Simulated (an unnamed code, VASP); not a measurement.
# LaScH6: VASP beside the unnamed code, part 2 of 2

Aim: how closely do two programs agree when they are given the same cell, functional and k mesh? The cell is generated by rule, not measured, and may not be a known phase. The cell is taken from a series of runs on this material, whose earlier steps may have relaxed, scaled, displaced or heated it; both programs get it as it stands.

VASP 6.6.1 and the unnamed code.

So far: Set-up; VASP: relaxation of cell and atoms, PBEsol; the unnamed code: relaxation of cell and atoms, PBEsol; Differences.

The structure was built from a prototype and need not be the compound's stable phase.

## Step 5: unnamed code: relaxation of cell and atoms, PBEsol

Level of this step: the unnamed code beside VASP: Kohn-Sham DFT, plane waves, PBEsol (unnamed code).

The relaxed volume is the usual yardstick between codes: its relative difference is about their pressure difference at one cell divided by the bulk modulus. The cell compared in this pair holds 94.55 Å³, against 70.06 Å³ for the pair before.

The cell is taken from a series of runs on this material, whose earlier steps may have relaxed, scaled, displaced or heated it; both programs get it as it stands.

input.yaml

```yaml
crystal:
  lattice:
    - [3.48716, 2.01331, 2.24464]
    - [-3.48716, 2.01331, 2.24464]
    - [0.0, -4.02662, 2.24464]
  atoms:
    - { symbol: La, position: [0.5, 0.5, 0.5] }
    - { symbol: Sc, position: [0.0, 0.0, 0.0] }
    - { symbol: H, position: [0.93995012, 0.29182287, 0.29182287] }
    - { symbol: H, position: [0.29182287, 0.93995012, 0.29182287] }
    - { symbol: H, position: [0.29182287, 0.29182287, 0.93995012] }
    - { symbol: H, position: [0.06004988, 0.70817713, 0.70817713] }
    - { symbol: H, position: [0.70817713, 0.06004988, 0.70817713] }
    - { symbol: H, position: [0.70817713, 0.70817713, 0.06004988] }
kpoints:
  mp_grid: { grid: [6, 6, 6] }
hamiltonian:
  xc: pbesol
scf:
  occupations: { method: gaussian, width: 0.1 }
output:
  forces: true
  stress: true
  eigenvalues: true
relax:
  adjacent_minimum: "off"
  f_tol: 0.05
  max_steps: 80
  cell: { stress_tol: 0.5 }
```

On the command line:

```bash
> dft run input.yaml --threads 8 --pin off --max-ram 14336MiB --backend cpu --events-out ev --progress --plain --runs-dir out
```

Numbers of over 12 decimals in the logs are rounded to 6 here.

Output:

```text
[...]
Crystal: 8 atoms, lattice volume = 94.554 Å³
Basis set: ecut = 420 eV, 1855 PW (Γ), exchange–correlation on 64×64×64 points (8 copies of the dense FFT grid, shifted against one another)
Bands: 22, of which v1, the nominal top of the filled ones, is band 14 counted from 1 (13 counted from 0)
Symmetry: 12 space group operations
[...]
k-points: 32 of 216
[...]
- { symbol: Sc, position: [1.0060197138231382e-18, 8.816545666080947e-19, 1.5900574012173314e-18] }
    - { symbol: H, position: [0.963119, 0.326566, 0.326566] }
    - { symbol: H, position: [0.326566, 0.963119, 0.326566] }
    - { symbol: H, position: [0.326566, 0.326566, 0.963119] }
    - { symbol: H, position: [0.036881, 0.673434, 0.673434] }
    - { symbol: H, position: [0.673434, 0.036881, 0.673434] }
    - { symbol: H, position: [0.673434, 0.673434, 0.036881] }
[key lines of the parts left out:]
SCF converged after 4 iterations
Free energy (F): -8369.601220 eV
Fermi energy:    6.942650 eV
P = ⅓ Tr σ = -0.2325 GPa (-2.325 kbar)
```

The job ended after 4.6 s (8 threads of Intel Xeon Platinum 8259CL at 2.50GHz (Skylake/Cascade Lake), shared host; peak memory 0.59 GiB).

## Step 6: VASP: relaxation of cell and atoms, PBEsol

The same cell, functional, mesh and smearing now go to VASP, with its own data sets and cutoff.

INCAR

```
SYSTEM = LaScH6
PREC = Accurate
ENCUT = 500
EDIFF = 1E-07
NELM = 200
ISMEAR = 0
SIGMA = 0.1
LREAL = .FALSE.
ALGO = Normal
GGA = PS
NBANDS = 22
LASPH = .TRUE.
LORBIT = 11
LWAVE = .FALSE.
LCHARG = .FALSE.
ISIF = 3
IBRION = 2
NSW = 80
EDIFFG = -0.005
GGA_COMPAT = .FALSE.
NELMIN = 4
EFERMI = MIDGAP
LMAXMIX = 6
KPAR = 4
```

POSCAR

```
LaScH6
1.0
    3.2240445755      1.8614024720      2.3017154455
   -3.2240445755      1.8614024720      2.3017154455
    0.0000000000     -3.7228058906      2.3017154674
La Sc H
1 1 6
Direct
    0.5000000000      0.5000000000      0.4999998758
    0.0000000000      0.0000000000      0.9999998758
    0.9627743408      0.3264492913      0.3264491672
    0.3264492914      0.9627743408      0.3264491672
    0.3264492913      0.3264492913      0.9627742169
    0.0372256592      0.6735507087      0.6735505845
    0.6735507087      0.0372256592      0.6735505845
    0.6735507087      0.6735507087      0.0372255347
```

KPOINTS

```
Automatic mesh
0
Gamma
6 6 6
0 0 0
```

PAW data sets: La, Sc_sv and H (PBE family, release 64).

On the command line:

```bash
> mpirun -np 4 vasp_std
```

Output:

```text
[banner, memory and clock lines left out]
running    4 mpi-ranks, on    1 nodes
[...]
[... a notice as in an earlier step ...]

 LDA part: xc-table for (Slater+PW92), standard interpolation
 POSCAR, INCAR and KPOINTS ok, starting setup
[...]
entering main loop
       N       E                     dE             d eps       ncg     rms          rms(c)
DAV:   1     0.272059594956E+03    0.27206E+03   -0.10670E+04  1432   0.153E+03
DAV:   2     0.988867089124E+01   -0.26217E+03   -0.24160E+03  1640   0.384E+02
DAV:   3    -0.361866231965E+02   -0.46075E+02   -0.43204E+02  2256   0.157E+02
DAV:   4    -0.387928054932E+02   -0.26062E+01   -0.26022E+01  2618   0.357E+01
[...]
DAV:  15    -0.347849483939E+02    0.26228E-07   -0.13330E-05  2752   0.274E-02    0.269E-03
DAV:  16    -0.347849486035E+02   -0.20953E-06   -0.17319E-06  2584   0.732E-03    0.162E-03
DAV:  17    -0.347849485898E+02    0.13679E-07   -0.86717E-07  2312   0.811E-03
   1 F= -.34784949E+02 E0= -.34784948E+02  d E =-.347849E+02
[...]
N       E                     dE             d eps       ncg     rms          rms(c)
DAV:   1    -0.347851116770E+02   -0.16307E-03   -0.43241E-03  2452   0.964E-01    0.680E-02
DAV:   2    -0.347850132045E+02    0.98473E-04   -0.35379E-04  2260   0.211E-01    0.238E-02
DAV:   3    -0.347849963927E+02    0.16812E-04   -0.64290E-05  2540   0.744E-02    0.921E-03
DAV:   4    -0.347849957799E+02    0.61282E-06   -0.55948E-06  2688   0.170E-02    0.401E-03
DAV:   5    -0.347849962453E+02   -0.46539E-06   -0.10650E-06  2608   0.963E-03    0.144E-03
DAV:   6    -0.347849964347E+02   -0.18945E-06   -0.14015E-07  1786   0.392E-03    0.498E-04
DAV:   7    -0.347849964793E+02   -0.44594E-07   -0.30428E-08  1280   0.279E-03
   2 F= -.34784996E+02 E0= -.34784996E+02  d E =-.478896E-04
 trial-energy change:   -0.000048  1 .order   -0.000048   -0.000062   -0.000034
 step:   2.6742(harm=  2.2240)  dis= 0.00059  next Energy=   -34.785023 (dE=-0.744E-04)
 reached required accuracy - stopping structural energy minimisation
```

Hardware: 4 MPI ranks of Intel Xeon Platinum 8488C (Sapphire Rapids), shared host.

From OUTCAR (step 6):

```text
  Total       -0.0359932     -0.0359932      0.0231606      0.0000000     -0.0000000      0.0000000
  in kB       -0.6963099     -0.6963097      0.4480560      0.0000000     -0.0000001      0.0000000
  external PRESSURE =      -0.3148545 kB  Pullay stress =       0.0000000 kB

 POSITION                                       TOTAL-FORCE (eV/Angst)
 -----------------------------------------------------------------------------------
     -0.00000     -0.00000      3.45287        -0.000000      0.000000     -0.000000
     -0.00000     -3.72129      2.30192        -0.000000      0.000000      0.000000
      2.05074      1.18400      3.71892         0.000307      0.000177     -0.002231
     -2.05074      1.18400      3.71892        -0.000307      0.000177     -0.002231
     -0.00000     -2.36799      3.71892        -0.000000     -0.000355     -0.002231
     -2.05074     -1.18400      3.18683        -0.000307     -0.000177      0.002231
      2.05074     -1.18400      3.18683         0.000307     -0.000177      0.002231
     -0.00000      2.36799      3.18683        -0.000000      0.000355      0.002231
 -----------------------------------------------------------------------------------
    total drift:                               -0.000000     -0.001267      0.000711

  FREE ENERGIE OF THE ION-ELECTRON SYSTEM (eV)
  ---------------------------------------------------
  free  energy   TOTEN  =       -34.7849964793 eV

  energy  without entropy=      -34.7849960619  energy(sigma->0) =      -34.78499627

[... 1 part as in an earlier step ...]

[... 3 further parts left out ...]
[key lines of the parts left out:]
E-fermi :   3.7404
```

## Step 7: Side by side

The two programs side by side:

| quantity | unnamed code | VASP | difference |
| --- | --- | --- | --- |
| volume (Å³) | 83.17 | 82.82 | +0.43 % |
| edge a after relaxation, in the typed setting (Å) | 4.382 | 4.376 | +0.14 % |

## Step 8: unnamed code: relaxation of cell and atoms, PBEsol

The relaxed volume is the usual yardstick between codes: its relative difference is about their pressure difference at one cell divided by the bulk modulus. The cell compared in this pair holds 83.17 Å³, against 94.55 Å³ for the pair before.

The cell is taken from a series of runs on this material, whose earlier steps may have relaxed, scaled, displaced or heated it; both programs get it as it stands.

input.yaml

```yaml
crystal:
  lattice:
    - [3.2273471883, 1.8633097679, 2.3051609424]
    - [-3.2273471883, 1.8633097679, 2.3051609424]
    - [0.0, -3.7266195358, 2.3051609424]
  atoms:
    - { symbol: La, position: [0.5, 0.5, 0.5] }
    - { symbol: Sc, position: [0.0, 0.0, 0.0] }
    - { symbol: H, position: [0.9631189427, 0.3265661813, 0.3265661813] }
    - { symbol: H, position: [0.3265661813, 0.9631189427, 0.3265661813] }
    - { symbol: H, position: [0.3265661813, 0.3265661813, 0.9631189427] }
    - { symbol: H, position: [0.0368810573, 0.6734338187, 0.6734338187] }
    - { symbol: H, position: [0.6734338187, 0.0368810573, 0.6734338187] }
    - { symbol: H, position: [0.6734338187, 0.6734338187, 0.0368810573] }
kpoints:
  mp_grid: { grid: [9, 9, 9] }
hamiltonian:
  xc: pbesol
scf:
  occupations: { method: gaussian, width: 0.02 }
output:
  forces: true
  stress: true
  eigenvalues: true
relax:
  adjacent_minimum: "off"
  f_tol: 0.005
  max_steps: 80
  cell: { stress_tol: 0.05 }
```

On the command line:

```bash
> dft run input.yaml --threads 8 --pin off --max-ram 14336MiB --backend cpu --events-out ev --progress --plain --runs-dir out
```

Output:

```text
[...]
Crystal: 8 atoms, lattice volume = 83.173 Å³
Basis set: ecut = 420 eV, 1639 PW (Γ), exchange–correlation on 60×60×60 points (8 copies of the dense FFT grid, shifted against one another)
Bands: 22, of which v1, the nominal top of the filled ones, is band 14 counted from 1 (13 counted from 0)
Symmetry: 12 space group operations
[...]
k-points: 85 of 729
[...]
- [0, -3.722155, 2.303532]
  atoms:
    - { symbol: La, position: [0.500000, 0.500000, 0.500000] }
    - { symbol: Sc, position: [0, 0, 0] }
    - { symbol: H, position: [0.962777, 0.326114, 0.326114] }
    - { symbol: H, position: [0.326114, 0.962777, 0.326114] }
    - { symbol: H, position: [0.326114, 0.326114, 0.962777] }
    - { symbol: H, position: [0.037223, 0.673886, 0.673886] }
    - { symbol: H, position: [0.673886, 0.037223, 0.673886] }
    - { symbol: H, position: [0.673886, 0.673886, 0.037223] }
[key lines of the parts left out:]
SCF converged after 4 iterations
Free energy (F): -8369.604551 eV
Fermi energy:    6.964858 eV
P = ⅓ Tr σ = 0.0100 GPa (0.100 kbar)
```

Run time: 5.9 s. Hardware: 8 threads of Intel Xeon Platinum 8259CL at 2.50GHz (Skylake/Cascade Lake), shared host; peak memory 0.66 GiB.

## Step 9: VASP: relaxation of cell and atoms, PBEsol

The same cell, functional, mesh and smearing now go to VASP, with its own data sets and cutoff.

INCAR: that of step 6 with these lines changed.

```diff
@@ -6,3 +6,3 @@
 ISMEAR = 0
-SIGMA = 0.1
+SIGMA = 0.02
 LREAL = .FALSE.
```

POSCAR

```
LaScH6
1.0
    3.2273470000      1.8633100000      2.3051610000
   -3.2273470000      1.8633100000      2.3051610000
    0.0000000000     -3.7266200000      2.3051610000
La Sc H
1 1 6
Direct
    0.5000000000      0.5000000000      0.5000000000
    1.0000000000      0.0000000000      0.0000000000
    0.9631189605      0.3265661778      0.3265661778
    0.3265661778      0.9631189605      0.3265661778
    0.3265661778      0.3265661778      0.9631189605
    0.0368810395      0.6734338222      0.6734338222
    0.6734338222      0.0368810395      0.6734338222
    0.6734338222      0.6734338222      0.0368810395
```

KPOINTS

```
Automatic mesh
0
Gamma
9 9 9
0 0 0
```

On the command line:

```bash
> mpirun -np 4 vasp_std
```

Output:

```text
[... set-up lines as in an earlier step ...]
 entering main loop
       N       E                     dE             d eps       ncg     rms          rms(c)
DAV:   1     0.278053543937E+03    0.27805E+03   -0.10705E+04  3756   0.153E+03
DAV:   2     0.855510664982E+01   -0.26950E+03   -0.24828E+03  4582   0.385E+02
DAV:   3    -0.360635244325E+02   -0.44619E+02   -0.42012E+02  5714   0.162E+02
DAV:   4    -0.388017300663E+02   -0.27382E+01   -0.27333E+01  6990   0.379E+01
[...]
DAV:  15    -0.347879310781E+02    0.21003E-06   -0.14291E-05  7304   0.292E-02    0.284E-03
DAV:  16    -0.347879313193E+02   -0.24126E-06   -0.16960E-06  6752   0.754E-03    0.151E-03
DAV:  17    -0.347879313186E+02    0.73032E-09   -0.78888E-07  6096   0.768E-03
   1 F= -.34787931E+02 E0= -.34787931E+02  d E =-.347879E+02
[...]
2 F= -.34788432E+02 E0= -.34788432E+02  d E =-.500263E-03
[...]
3 F= -.34788473E+02 E0= -.34788473E+02  d E =-.541615E-03
[...]
4 F= -.34788513E+02 E0= -.34788513E+02  d E =-.402068E-04
 trial-energy change:   -0.000040  1 .order   -0.000040   -0.000054   -0.000026
 step:   2.1125(harm=  2.1125)  dis= 0.00053  next Energy=   -34.788526 (dE=-0.529E-04)
 reached required accuracy - stopping structural energy minimisation
```

OUTCAR, selected parts (step 9):

```text
  Total       -0.0157676     -0.0157676      0.0338314     -0.0000000     -0.0000000      0.0000000
  in kB       -0.3053362     -0.3053364      0.6551402     -0.0000000     -0.0000000      0.0000000
  external PRESSURE =       0.0148225 kB  Pullay stress =       0.0000000 kB

 POSITION                                       TOTAL-FORCE (eV/Angst)
 -----------------------------------------------------------------------------------
      0.00000      0.00000      3.45343        -0.000000     -0.000000      0.000000
     -3.22087      1.85957      2.30229         0.000000     -0.000000      0.000000
      2.05024      1.18371      3.72010        -0.002334     -0.001347     -0.000597
     -2.05024      1.18371      3.72010         0.002334     -0.001347     -0.000597
      0.00000     -2.36742      3.72010         0.000000      0.002695     -0.000597
     -2.05024     -1.18371      3.18677         0.002334      0.001347      0.000597
      2.05024     -1.18371      3.18677        -0.002334      0.001347      0.000597
      0.00000      2.36742      3.18677         0.000000     -0.002695      0.000597
 -----------------------------------------------------------------------------------
    total drift:                                0.000000      0.000000     -0.000000

  FREE ENERGIE OF THE ION-ELECTRON SYSTEM (eV)
  ---------------------------------------------------
  free  energy   TOTEN  =       -34.7885131399 eV

  energy  without entropy=      -34.7885131399  energy(sigma->0) =      -34.78851314

[... 1 part as in an earlier step ...]

[... 3 further parts left out ...]
[key lines of the parts left out:]
E-fermi :   3.7386
```

## Step 10: Comparison

Compared:

| quantity | unnamed code | VASP | difference |
| --- | --- | --- | --- |
| volume (Å³) | 82.92 | 82.74 | +0.22 % |
| edge a after relaxation, in the typed setting (Å) | 4.377 | 4.374 | +0.07 % |

## Step 11: Results

| Item | Value |
| --- | --- |
| difference in volume (relaxation of cell and atoms, PBEsol) | 0.12 % |
| difference in volume (relaxation of cell and atoms, PBEsol) | 0.43 % |
| difference in volume (relaxation of cell and atoms, PBEsol) | 0.22 % |

What this shows: The difference in volume is 0.43 % (relaxation of cell and atoms, PBEsol), within the 1.2 % picked in this series as the mark of a large difference, as far as the stopping tolerances let one tell. 2 further runs of this series are not shown here. How closely two codes agree says nothing of how well the functional describes the real material.

[Lines on the potential files, build, host, timing and source positions are cut from VASP's logs without a mark.]

[Logs are printed without paths, hosts, clocks, repeated set-up lines and the standing remarks that a program may print on its own settings, such as how far it seeks lower states.]

[Hosts, paths, dates, database ids (printed as entryN), source tags and the programs' standing remarks are cut or masked in the printed files.]
